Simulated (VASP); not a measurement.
Output of a VASP run:

### OSZICAR
```
       N       E                     dE             d eps       ncg     rms          rms(c)
DAV:   1     0.424247004473E+02    0.42425E+02   -0.56167E+03   400   0.117E+03
DAV:   2    -0.776434243607E+01   -0.50189E+02   -0.48161E+02   518   0.205E+02
DAV:   3    -0.129929973206E+02   -0.52287E+01   -0.52074E+01   662   0.584E+01
DAV:   4    -0.133475999893E+02   -0.35460E+00   -0.35411E+00   650   0.140E+01
DAV:   5    -0.133512427932E+02   -0.36428E-02   -0.36425E-02   580   0.157E+00    0.404E+00
DAV:   6    -0.130492502733E+02    0.30199E+00   -0.63554E-01   424   0.355E+00    0.302E+00
DAV:   7    -0.130163638264E+02    0.32886E-01   -0.17929E-01   588   0.197E+00    0.171E+00
DAV:   8    -0.130150584965E+02    0.13053E-02   -0.20612E-02   498   0.105E+00    0.528E-01
DAV:   9    -0.130145261362E+02    0.53236E-03   -0.19463E-03   516   0.236E-01    0.201E-01
DAV:  10    -0.130146147728E+02   -0.88637E-04   -0.17329E-04   478   0.936E-02    0.548E-02
DAV:  11    -0.130146154745E+02   -0.70172E-06   -0.85375E-06   602   0.274E-02
   1 F= -.13014615E+02 E0= -.13014615E+02  d E =-.130146E+02
```

File OUTCAR:
```
------------------------ aborting loop because EDIFF is reached ----------------------------------------
  FORCE on cell =-STRESS in cart. coord.  units (eV):
  Direction    XX          YY          ZZ          XY          YZ          ZX
  --------------------------------------------------------------------------------------
  Total       -0.0084426     -0.0084426     -0.0084426     -0.0000000     -0.0000000      0.0000000
  in kB       -0.3138565     -0.3138565     -0.3138565     -0.0000000     -0.0000000      0.0000000
  external PRESSURE =      -0.3138565 kB  Pullay stress =       0.0000000 kB
  volume of cell :       43.10
      direct lattice vectors                 reciprocal lattice vectors
     0.000000000  2.782753838  2.782753838    -0.179678128  0.179678128  0.179678128
     2.782753838  0.000000000  2.782753838     0.179678128 -0.179678128  0.179678128
     2.782753838  2.782753838  0.000000000     0.179678128  0.179678128 -0.179678128
 POSITION                                       TOTAL-FORCE (eV/Angst)
 -----------------------------------------------------------------------------------
      1.39138      1.39138      1.39138        -0.000000     -0.000000     -0.000000
      4.17413      4.17413      4.17413         0.000000      0.000000      0.000000
      0.00000      0.00000      0.00000         0.000000      0.000000      0.000000
 -----------------------------------------------------------------------------------
    total drift:                                0.000000     -0.000000      0.000000
  FREE ENERGIE OF THE ION-ELECTRON SYSTEM (eV)
  ---------------------------------------------------
  free  energy   TOTEN  =       -13.0146154745 eV

  energy  without entropy=      -13.0146154745  energy(sigma->0) =      -13.01461547

 reached required accuracy - stopping structural energy minimisation
```
(Selected blocks of OUTCAR.)

### POSCAR
```
Li2S
1
   -0.0000000000     2.7827538380     2.7827538380
    2.7827538380     0.0000000000     2.7827538380
    2.7827538380     2.7827538380     0.0000000000
Li S
2 1
Direct
  0.2500000000   0.2500000000   0.2500000000
  0.7500000000   0.7500000000   0.7500000000
  1.0000000000   0.0000000000   0.0000000000
```

Task: Reconstruct the remaining input files.

Result: Several could match; the one computed here: the input of the run itself, LDA (Ceperley-Alder, Perdew-Zunger), plane waves, VASP's LDA PAW potentials (set 64).

INCAR:
```
IBRION = 2   ! conjugate gradients
EDIFFG = -0.01   ! ionic stop
PREC = Accurate
LWAVE = F
LASPH = T
LCHARG = F
SIGMA = 0.05   ! width (eV)
ALGO = Normal
LREAL = F   ! projection in real space or not
ISIF = 3   ! ions, shape and volume
ISMEAR = 0   ! Gaussian
ENCUT = 520   ! plane-wave cut-off (eV)
EDIFF = 1E-6   ! SCF stop (eV)
SYSTEM = Li2S
NSW = 60   ! most ionic steps
NELM = 100
```

File KPOINTS:
```
Automatic mesh
0
G
7 7 7
0 0 0
```

POTCAR, in this order: Li_sv S (LDA.64 set). Program: vasp_std.

The compound is Li2S in the antifluorite structure. It was relaxed first, which changed the volume by -8 %. The start is the result of an earlier pass.
